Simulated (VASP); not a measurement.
Data:

```
KI
1.0
    0.00000     3.59309     3.59309
    3.59309     0.00000     3.59309
    3.59309     3.59309     0.00000
K I
1 1
Direct
  0.00000   0.00000   0.00000
  0.50000   0.50000   0.50000
```

All values below come from PBE GGA, VASP's PBE PAW potentials (set 64) (plane waves; VASP). Settings: 480 eV cut-off, 6×6×6 Γ-centred mesh, Gaussian smearing of 0.050 eV, potentials K_sv I.

Stress in GPa, positive for a compressed cell; the cube axes lie along x, y and z, and the ions stay on their sites.

| strain | σxx | σyy | σzz |
|---|---|---|---|
| none | 0.00 | 0.00 | 0.00 |
| εzz = -0.5 % | 0.02 | 0.02 | 0.13 |
| εyy = -1.5 % | 0.06 | 0.41 | 0.06 |
| εxx = -2.0 %, εyy = -2.0 % | 0.66 | 0.66 | 0.16 |

Fit C11 and C12 to these rows, and predict the stress for εxx = -3.0 %, εyy = -3.0 %, εzz = -3.0 %.

Least squares on Δσ_i = −C11 ε_i − C12 (ε_j + ε_k) over all components shown gives C11 = 28 GPa and C12 = 4 GPa, and so σxx, σyy, σzz = 1.10, 1.10, 1.10 GPa. The run gave 1.21, 1.21, 1.21 GPa; the difference holds the non-linear terms and numerical noise.

Left out are shears, moved atoms, failed runs and, from the fit, strains over 2.5 %.

The compound is KI in the rock salt structure.
